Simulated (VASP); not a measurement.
# YB7 (Fm-3m) in VASP: further runs

Runs on YB7. Level: PBE. Tasks: single point, relaxation of cell and atoms.

Everything below comes from runs of VASP 6.6.1. Logs are shortened: lines on timing, memory, paths and dates and some standing lists are left out, and cuts for length are marked.

## Step 1: The structure

It takes space group Fm-3m (No. 225, cubic). Conventional cell: a = 6.700 Å, b = 6.700 Å, c = 6.700 Å, α = 90.00°, β = 90.00°, γ = 90.00°. Y (site symmetry m-3m) is surrounded by 12 B at 2.37 Å. Around B (site symmetry m-3m) lie 12 B at 2.37 Å. B (site symmetry mmm) has 2 Y at 2.37 Å and 10 B at 2.37 Å as nearest neighbours.

The cell was built by a generator and needn't be a form met in nature.

## Step 2: Single point, PBE (species swapped into the LiPt7 type (Fm-3m, No. 225))

Input file INCAR:

```
PREC = Accurate ; ENCUT = 520
EDIFF = 1E-6 ; ISMEAR = 0
SIGMA = 0.1 ; LREAL = F
LASPH = T ; NELM = 60
ALGO = Normal ; ISIF = 2
LWAVE = F ; LCHARG = T
GGA = PE ; LELF = T
LVHAR = T ; NBANDS = 26
```

Input file KPOINTS:

```
Automatic mesh
0
Gamma
  10 10 10
```

Input file POSCAR:

```
YB7
1.0
    0.0000000000      3.3497693111      3.3497693111
    3.3497693111      0.0000000000      3.3497693111
    3.3497693111      3.3497693111      0.0000000000
Y B
1 7
Direct
    0.5000000000      0.5000000000      0.5000000000
    0.0000000000      0.0000000000      0.0000000000
    0.0000000000      0.5000000000      0.0000000000
    0.5000000000      0.0000000000      0.0000000000
    0.0000000000      0.5000000000      0.5000000000
    0.5000000000      0.0000000000      0.5000000000
    0.0000000000      0.0000000000      0.5000000000
    0.5000000000      0.5000000000      0.0000000000
```

Potentials or basis: VASP PAW PBE potentials, release 64 (Y_sv, B).

Launch:

```bash
> cat potpaw_PBE.64/Y_sv/POTCAR potpaw_PBE.64/B/POTCAR > POTCAR
> mpirun -np 1 vasp_std > vasp.out
```

OUTCAR:

```text
PREC = Accurate
   ENCUT = 520
   EDIFF = 1E-6
   ISMEAR = 0
   LREAL = F
   LASPH = T
   NELM = 60
   ISIF = 2
   GGA = PE

 ion  position               nearest neighbor table
   1  0.500  0.500  0.500-   5 2.37   6 2.37   8 2.37   3 2.37   4 2.37   8 2.37   4 2.37   6 2.37
                             7 2.37   3 2.37   5 2.37   7 2.37
   2  0.000  0.000  0.000-
   3  0.000  0.500  0.000-   1 2.37   1 2.37
   4  0.500  0.000  0.000-   1 2.37   1 2.37
   5  0.000  0.500  0.500-   1 2.37   1 2.37
   6  0.500  0.000  0.500-   1 2.37   1 2.37
   7  0.000  0.000  0.500-   1 2.37   1 2.37
   8  0.500  0.500  0.000-   1 2.37   1 2.37

  LATTYP: Found a face centered cubic cell.
 ALAT       =     6.6995386222

  Lattice vectors:

 A1 = (   0.0000000000,   3.3497693111,   3.3497693111)
 A2 = (   3.3497693111,   0.0000000000,   3.3497693111)
 A3 = (   3.3497693111,   3.3497693111,   0.0000000000)

Analysis of symmetry for initial positions (statically):
=====================================================================
 Subroutine PRICEL returns:
 Original cell was already a primitive cell.

 Routine SETGRP: Setting up the symmetry group for a
 face centered cubic supercell.

 Subroutine GETGRP returns: Found 48 space group operations
 (whereof 48 operations were pure point group operations)
 out of a pool of 48 trial point group operations.

The static configuration has the point symmetry O_h .

Analysis of symmetry for dynamics (positions and initial velocities):
=====================================================================
 Subroutine PRICEL returns:
 Original cell was already a primitive cell.

 Routine SETGRP: Setting up the symmetry group for a
 face centered cubic supercell.

 Subroutine GETGRP returns: Found 48 space group operations
 (whereof 48 operations were pure point group operations)
 out of a pool of 48 trial point group operations.

The dynamic configuration has the point symmetry O_h .

 Subroutine INISYM returns: Found 48 space group operations
 (whereof 48 operations are pure point group operations),
 and found     1 'primitive' translations

----------------------------------------------------------------------------------------

                                     Primitive cell

  volume of cell :      75.1752

  direct lattice vectors                    reciprocal lattice vectors
     0.000000000  3.349769311  3.349769311    -0.149264010  0.149264010  0.149264010
     3.349769311  0.000000000  3.349769311     0.149264010 -0.149264010  0.149264010
     3.349769311  3.349769311  0.000000000     0.149264010  0.149264010 -0.149264010

  length of vectors
     4.737289191  4.737289191  4.737289191     0.258532849  0.258532849  0.258532849

  position of ions in fractional coordinates (direct lattice)
     0.500000000  0.500000000  0.500000000
     0.000000000  0.000000000  0.000000000
     0.000000000  0.500000000  0.000000000
     0.500000000  0.000000000  0.000000000
     0.000000000  0.500000000  0.500000000
     0.500000000  0.000000000  0.500000000
     0.000000000  0.000000000  0.500000000
     0.500000000  0.500000000  0.000000000

  ion indices of the primitive-cell ions
   primitive index   ion index
                 1           1
                 2           2
                 3           3
                 4           4
                 5           5
                 6           6
                 7           7
                 8           8

----------------------------------------------------------------------------------------

 KPOINTS: Automatic mesh

Automatic generation of k-mesh.
 Grid dimensions read from file:
 generate k-points for:   10   10   10

 Generating k-lattice:

  Cartesian coordinates                     Fractional coordinates (reciprocal lattice)
    -0.014926401  0.014926401  0.014926401     0.100000000  0.000000000  0.000000000
     0.014926401 -0.014926401  0.014926401     0.000000000  0.100000000  0.000000000
     0.014926401  0.014926401 -0.014926401     0.000000000  0.000000000  0.100000000

  Length of vectors
     0.025853285  0.025853285  0.025853285

  Shift w.r.t. Gamma in fractional coordinates (k-lattice)
     0.000000000  0.000000000  0.000000000

 Subroutine IBZKPT returns following result:
 ===========================================

 Found     47 irreducible k-points:

 Following reciprocal coordinates:
            Coordinates               Weight
  0.000000  0.000000  0.000000      1.000000
  0.100000  0.000000  0.000000      8.000000
  0.200000  0.000000  0.000000      8.000000
  0.300000  0.000000  0.000000      8.000000
  0.400000  0.000000  0.000000      8.000000
  0.500000  0.000000  0.000000      4.000000
[... 16 lines left out ...]
  0.300000  0.300000  0.000000      6.000000
  0.400000  0.300000  0.000000     24.000000
 [... further k-points ...]
   k-points           NKPTS =     47   k-points in BZ     NKDIM =     47   number of bands    NBANDS=     26
   number of dos      NEDOS =    301   number of ions     NIONS =      8
   total plane-waves  NPLWV =  46656
   dimension x,y,z NGX =    36 NGY =   36 NGZ =   36
   dimension x,y,z NGXF=    72 NGYF=   72 NGZF=   72
   ions per type =               1   7
   NGX,Y,Z   is equivalent  to a cutoff of  12.63, 12.63, 12.63 a.u.
   NGXF,Y,Z  is equivalent  to a cutoff of  25.27, 25.27, 25.27 a.u.
 SYSTEM =  unknown system
   PREC   = accura    normal or accurate (medium, high low for compatibility)
   ISTART =      0    job   : 0-new  1-cont  2-samecut
   ICHARG =      2    charge: 1-file 2-atom 10-const
   ISPIN  =      1    spin polarized calculation?
   LNONCOLLINEAR =      F non collinear calculations
   LSORBIT =      F    spin-orbit coupling
   LASPH  =      T    aspherical Exc in radial PAW
   ENCUT  =  520.0 eV  38.22 Ry    6.18 a.u.   8.81  8.81  8.81*2*pi/ulx,y,z
   NELM   =     60;   NELMIN=  2; NELMDL= -5     # of ELM steps
   EDIFF  = 0.1E-05   stopping-criterion for ELM
   LREAL  =      F    real-space projection
[... 7 lines left out ...]
   TEBEG  =    0.0;   TEEND  =   0.0 temperature during run
   PSTRESS=    0.0 pullay stress
   NELECT =      32.0000    total number of electrons
   NUPDOWN=      -1.0000    fix difference up-down
   EMIN   =  10.00;   EMAX   =-10.00  energy-range for DOS
   EFERMI =   0.00;   METHOD = LEGACY
   ISMEAR =     0;   SIGMA  =   0.10  broadening in eV -4-tet -1-fermi 0-gaus
   EFERMI_NEDOS =   21; number of points for ismear=-14 and -15
   IALGO  =     38    algorithm
   IMIX   =      4    mixing-type and parameters
     AMIX     =   0.40;   BMIX     =  1.00
     AMIX_MAG =   1.60;   BMIX_MAG =  1.00
  volume/ion in A,a.u.               =       9.40        63.41
  Fermi-wavevector in a.u.,A,eV,Ry     =   1.231497  2.327191 20.634380  1.516584
  Thomas-Fermi vector in A             =   2.366304
   LORBIT       =      0    0 simple, 1 ext, 2 COOP (PROOUT), +10 PAW based schemes
   GGA     = PE    functional components
   LHFCALC =     F    Hartree Fock is set to
   AEXX    =    0.0000 exact exchange contribution
   IVDW    =     0    specifies the selected vdW correction
   LEPSILON=     F    determine dielectric tensor
   LRPA    =     F    only Hartree local field effects (RPA)
 non-spin polarized calculation
 Gauss-broadening in eV      SIGMA  =   0.10
  energy-cutoff  :      520.00
  volume of cell :       75.18
 maximum number of plane-waves:      2085
   NGX = 17   NGY = 17   NGZ = 17

 number of electron      31.9999997 magnetization

 Free energy of the ion-electron system (eV)
  ---------------------------------------------------
  ext. energy  EPLUGINS =         0.00000000
  ---------------------------------------------------
  free energy    TOTEN  =       -38.93015712 eV

  energy without entropy =      -38.91111960  energy(sigma->0) =      -38.92063836

 E-fermi :   6.1348     XC(G=0): -11.7773

 val. band max:        6.1012330238   @ k =   0.5000   0.2000   0.1000
 cond. band min:       6.1432029994   @ k =   0.5000   0.3000   0.1000
 fundamental gap:      0.0419699757
 Fermi energy:         6.1348111496

 k-point     1 :       0.0000    0.0000    0.0000
  band No.  band energies     occupation
      1     -33.8225      2.00000
      2     -14.5481      2.00000
      3     -14.5481      2.00000
      4     -14.5481      2.00000
      5      -7.1966      2.00000
      6      -0.2003      2.00000
[... 18 lines left out ...]
     25      13.4070      0.00000
     26      13.4070      0.00000

 k-point     2 :       0.1000    0.0000    0.0000
  band No.  band energies     occupation
      1     -33.8224      2.00000
      2     -14.5611      2.00000
      3     -14.5484      2.00000
      4     -14.5484      2.00000
      5      -7.0831      2.00000
      6      -1.1413      2.00000
[... 18 lines left out ...]
     25      13.6630      0.00000
     26      13.7490      0.00000

 k-point     3 :       0.2000    0.0000    0.0000
  band No.  band energies     occupation
      1     -33.8220      2.00000
      2     -14.5946      2.00000
      3     -14.5493      2.00000
      4     -14.5493      2.00000
      5      -6.7541      2.00000
      6      -2.1694      2.00000
[... 18 lines left out ...]
     25      13.5808      0.00000
     26      13.6646      0.00000

 k-point     4 :       0.3000    0.0000    0.0000
  band No.  band energies     occupation
      1     -33.8217      2.00000
      2     -14.6346      2.00000
      3     -14.5505      2.00000
      4     -14.5505      2.00000
      5      -6.2413      2.00000
      6      -3.1249      2.00000
[... 18 lines left out ...]
     25      12.7335      0.00000
     26      12.7377      0.00000

 k-point     5 :       0.4000    0.0000    0.0000
  band No.  band energies     occupation
      1     -33.8214      2.00000
      2     -14.6661      2.00000
      3     -14.5514      2.00000
      4     -14.5514      2.00000
      5      -5.5878      2.00000
      6      -4.0094      2.00000
[... 18 lines left out ...]
     25      11.3899      0.00000
     26      12.0775      0.00000

 k-point     6 :       0.5000    0.0000    0.0000
  band No.  band energies     occupation
      1     -33.8212      2.00000
      2     -14.6778      2.00000
      3     -14.5517      2.00000
      4     -14.5517      2.00000
      5      -4.8811      2.00000
      6      -4.7858      2.00000
[... 427 lines left out ...]
 k-point    21 :      -0.3000    0.2000    0.0000
  band No.  band energies     occupation
      1     -33.8212      2.00000
      2     -14.6436      2.00000
      3     -14.5851      2.00000
      4     -14.5519      2.00000
      5      -5.4939      2.00000
      6      -3.4844      2.00000
[... 18 lines left out ...]
     25      11.1465      0.00000
     26      11.9753      0.00000

 k-point    22 :      -0.2000    0.2000    0.0000
  band No.  band energies     occupation
      1     -33.8215      2.00000
      2     -14.6263      2.00000
      3     -14.5749      2.00000
      4     -14.5484      2.00000
      5      -6.0762      2.00000
      6      -2.7545      2.00000
[... 18 lines left out ...]
     25      11.8353      0.00000
     26      12.9697      0.00000

 k-point    23 :       0.3000    0.3000    0.0000
  band No.  band energies     occupation
      1     -33.8214      2.00000
      2     -14.6277      2.00000
      3     -14.5671      2.00000
      4     -14.5671      2.00000
      5      -5.9636      2.00000
      6      -2.4516      2.00000
[... 18 lines left out ...]
     25      11.6801      0.00000
     26      12.7376      0.00000

 k-point    24 :       0.4000    0.3000    0.0000
  band No.  band energies     occupation
      1     -33.8212      2.00000
      2     -14.6428      2.00000
      3     -14.5743      2.00000
      4     -14.5697      2.00000
      5      -5.5244      2.00000
      6      -2.9701      2.00000
[... 18 lines left out ...]
     25      10.9692      0.00000
     26      12.2543      0.00000

 [... further k-points ...]

------------------------ aborting loop because EDIFF is reached ----------------------------------------

  FORCE on cell =-STRESS in cart. coord.  units (eV):
  Direction    XX          YY          ZZ          XY          YZ          ZX
  --------------------------------------------------------------------------------------
  -------------------------------------------------------------------------------------
  Total       -0.1689352     -0.1689352     -0.1689352      0.0000000      0.0000000     -0.0000000
  in kB       -3.6004436     -3.6004436     -3.6004436      0.0000000      0.0000000     -0.0000000
  external PRESSURE =      -3.6004436 kB  Pullay stress =       0.0000000 kB

 VOLUME and BASIS-vectors are now :
 -----------------------------------------------------------------------------
  energy-cutoff  :      520.00
  volume of cell :       75.18
      direct lattice vectors                 reciprocal lattice vectors
     0.000000000  3.349769311  3.349769311    -0.149264010  0.149264010  0.149264010
     3.349769311  0.000000000  3.349769311     0.149264010 -0.149264010  0.149264010
     3.349769311  3.349769311  0.000000000     0.149264010  0.149264010 -0.149264010

 POSITION                                       TOTAL-FORCE (eV/Angst)
 -----------------------------------------------------------------------------------
      3.34977      3.34977      3.34977         0.000000      0.000000     -0.000000
      0.00000      0.00000      0.00000         0.000000     -0.000000      0.000000
      1.67488      0.00000      1.67488         0.000000     -0.000000      0.000000
      0.00000      1.67488      1.67488        -0.000000      0.000000      0.000000
      3.34977      1.67488      1.67488         0.000000     -0.000000      0.000000
      1.67488      3.34977      1.67488        -0.000000     -0.000000      0.000000
      1.67488      1.67488      0.00000         0.000000     -0.000000      0.000000
      1.67488      1.67488      3.34977        -0.000000     -0.000000      0.000000
 -----------------------------------------------------------------------------------
    total drift:                                0.000000      0.000000     -0.000000

  FREE ENERGIE OF THE ION-ELECTRON SYSTEM (eV)
  ---------------------------------------------------
  free  energy   TOTEN  =       -38.9301571241 eV

  energy  without entropy=      -38.9111195989  energy(sigma->0) =      -38.92063836
```

It took 64 s on 1 thread of AMD EPYC 9R45 (Zen 5), shared host; peak memory 0.22 GiB.

Results:

```
Free energy            : -38.9302 eV
Pressure               : -0.4 GPa
Band gap on the k mesh : none (metal or under the smearing width)
```

## Step 3: Relaxation of cell and atoms, PBE (species swapped into the LiPt7 type (Fm-3m, No. 225))

Input file INCAR:

```
SYSTEM = YB7
PREC     = Accurate       ! precision mode
ENCUT    = 600            ! plane-wave cutoff, eV
EDIFF    = 1E-7           ! SCF threshold, eV
ISMEAR   = 0              ! smearing method
SIGMA    = 0.1            ! smearing width, eV
LREAL    = .FALSE.        ! projectors in reciprocal space
LASPH    = .TRUE.         ! aspherical terms in the spheres
NELM     = 60             ! most SCF steps
ALGO     = Normal         ! electronic algorithm
ISIF     = 3              ! what is computed and relaxed
LWAVE    = .FALSE.        ! write WAVECAR
LCHARG   = .FALSE.        ! write CHGCAR
GGA      = PE             ! functional
IBRION   = 2              ! ionic algorithm
NSW      = 100            ! ionic steps
EDIFFG   = -0.01          ! ionic threshold
```

Input file KPOINTS:

```
Automatic mesh
0
G
  10 10 10
  0 0 0
```

POSCAR: that of step 2 with these lines changed.

```diff
@@ -2,5 +2,5 @@
 1.0
-    0.0000000000      3.3497693111      3.3497693111
-    3.3497693111      0.0000000000      3.3497693111
-    3.3497693111      3.3497693111      0.0000000000
+    0.0000000000      3.3389939800      3.3389939800
+    3.3389939800      0.0000000000      3.3389939800
+    3.3389939800      3.3389939800      0.0000000000
 Y B
```

Potentials or basis: VASP PAW PBE potentials, release 64 (Y_sv, B).

Launch:

```bash
> cat potpaw_PBE.64/Y_sv/POTCAR potpaw_PBE.64/B/POTCAR > POTCAR
> mpirun -np 1 vasp_std > vasp.out
```

Run time: 2.4 min. Hardware: 1 thread of AMD EPYC 9R45 (Zen 5), shared host; peak memory 0.27 GiB.

It converged, with:

```yaml
Free_energy: -38.9331 eV
Relaxed_volume: 9.38 Å³/atom
Relaxed_cell: a = 4.734 Å, b = 4.734 Å, c = 4.734 Å, α = 60.00°, β = 60.00°, γ = 60.00°
Space_group_after_relaxing_to_0.05_Å: Fm-3m (No. 225)
Energy_gained_by_relaxing: 0.2 meV/atom
Ionic_steps: 2
Pressure_after_relaxing: -0.1 GPa
Band_gap_on_the_k_mesh: none (metal or under the smearing width)
```

The path:
```csv
step,energy change (eV),largest force (eV/Å),pressure (GPa),volume (Å³)
1,0.0000,0.0000,0.90,74.45
2,-0.0014,0.0000,-0.08,75.02
```

Final structure:
```yaml
crystal:
  lattice:
    - [0.00000, 3.34740, 3.34740]
    - [3.34740, 0.00000, 3.34740]
    - [3.34740, 3.34740, 0.00000]
  atoms:
    - { symbol: Y, position: [0.50000, 0.50000, 0.50000] }
    - { symbol: B, position: [0.00000, 0.00000, 0.00000] }
    - { symbol: B, position: [0.00000, 0.50000, 0.00000] }
    - { symbol: B, position: [0.50000, 0.00000, 0.00000] }
    - { symbol: B, position: [0.00000, 0.50000, 0.50000] }
    - { symbol: B, position: [0.50000, 0.00000, 0.50000] }
    - { symbol: B, position: [0.00000, 0.00000, 0.50000] }
    - { symbol: B, position: [0.50000, 0.50000, 0.00000] }
```

Levels at points of the mesh, in eV from the Fermi level:
```tsv
k point	band 14	band 15	band 16	band 17	band 18	band 19
(0.00, 0.00, 0.00)	-2.84	-2.84	-1.89	-1.89	-1.89	3.67
(0.50, 0.00, 0.00)	-2.93	0.09	0.09	0.25	0.84	2.14
(0.50, 0.50, 0.00)	0.17	0.26	0.26	0.28	0.28	0.33
```

[end of part 1 of 2]
